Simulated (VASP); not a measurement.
Computed with PBE GGA with D3 dispersion (zero damping), VASP's PBE PAW potentials (set 64) (plane waves; VASP).

The input files of a VASP run:

**INCAR**
```
# general
SYSTEM   =  NbC
PREC     =  Accurate
ENCUT    =  520
LREAL    =  .FALSE.   # projection in real space or not
LASPH    =  .TRUE.

# electronic loop
EDIFF    =  1E-7   # SCF stop (eV)
NELM     =  100   # most electronic steps
ALGO     =  Normal   # blocked Davidson
LMAXMIX  =  4   # l cut-off of mixed one-centre charges

# smearing
ISMEAR   =  1   # Methfessel-Paxton
SIGMA    =  0.1   # width (eV)

# functional
GGA      =  PE   # PBE
IVDW     =  11

# ions
ISIF     =  2

# output
LWAVE    =  .FALSE.
LCHARG   =  .FALSE.
```

**KPOINTS**
```
Automatic mesh
0
Gamma
14 14 14
0 0 0
```

File POSCAR:
```
NbC
1
    0.0000000000     2.1832251440     2.1832251440
    2.1832251440     0.0000000000     2.1832251440
    2.1832251440     2.1832251440     0.0000000000
Nb C
1 1
Direct
  0.0000000000   0.0000000000   0.0000000000
  0.5000000000   0.5000000000   0.5000000000
```

POTCAR, in this order: Nb_sv C (PBE.64 set). Program: vasp_std.

Problem. What does the run give for the energy per atom (σ→0), dispersion energy, pressure, band gap (on the k-mesh)?

Solution. 
```
Quantity                                                     Value
------------------------  ----------------------------------------
energy per atom (σ→0)                              -10.550 eV/atom
dispersion energy                                        -0.695 eV
band gap (on the k-mesh)  none (metal, semimetal or under 0.01 eV)
pressure                                                 22.13 GPa
```

OSZICAR:
```
...
DAV:   8    -0.204072251138E+02   -0.34596E-02   -0.10362E-01  3272   0.338E+00    0.613E-01
DAV:   9    -0.204047696341E+02    0.24555E-02   -0.26704E-02  3632   0.115E+00    0.316E-01
DAV:  10    -0.204049022140E+02   -0.13258E-03   -0.14538E-03  3292   0.510E-01    0.941E-02
DAV:  11    -0.204048064294E+02    0.95785E-04   -0.56320E-04  3652   0.184E-01    0.249E-02
DAV:  12    -0.204048068282E+02   -0.39882E-06   -0.25934E-05  3860   0.819E-02    0.826E-03
DAV:  13    -0.204048058179E+02    0.10104E-05   -0.60453E-06  3896   0.222E-02    0.253E-03
DAV:  14    -0.204048059055E+02   -0.87653E-07   -0.54817E-07  3648   0.125E-02
   1 F= -.21099311E+02 E0= -.21099005E+02  d E =-.917909E-03
```

The compound is NbC in the rock salt structure. This cell is one point of a volume scan, at 0.94 of the reference volume. The electron count is odd and the run is not spin-polarised, which forces a metal.
